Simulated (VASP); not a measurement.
Data:

```
CaF2
1.0
    0.00000     2.54421     2.54421
    2.54421     0.00000     2.54421
    2.54421     2.54421     0.00000
Ca F
1 2
Direct
  0.00000   0.00000   0.00000
  0.25000   0.25000   0.25000
  0.75000   0.75000   0.75000
```

All values below come from LDA (Ceperley-Alder, Perdew-Zunger), VASP's LDA PAW potentials (set 64) (plane waves; VASP 6.6.1). Numerical set-up: 620 eV cut-off, 8×8×8 Γ-centred mesh, Gaussian smearing of 0.050 eV, potentials Ca_sv F.

The starting cell is already compressed: its pressure at this level is about 20 GPa. Energy and stress use the plane-wave basis of the starting cell.

Q: The ions, cell shape and volume at an external pressure of 30.0 GPa are relaxed. Predict the relaxed structure.

A: 
```
CaF2
1.0
    0.00000     2.50369     2.50369
    2.50369     0.00000     2.50369
    2.50369     2.50369     0.00000
Ca F
1 2
Direct
  0.00000   0.00000   0.00000
  0.25000   0.25000   0.25000
  0.75000   0.75000   0.75000
```
Space group Fm-3m (225), at a tolerance of 0.03 Å.

Q: How do energy and volume change from the first to the last step?

A: The energy (σ→0) changes by +79.7 meV/atom and the volume by -4.7 %, in 3 ionic steps.

The compound is CaF2 in the fluorite structure. This run relaxes it under an external pressure of 30 GPa. Symmetry was kept, so distortions that lower it aren't found. Real CaF2 leaves fluorite for the denser cotunnite structure well below this pressure, so the result is the compressed fluorite phase, not the stable one.
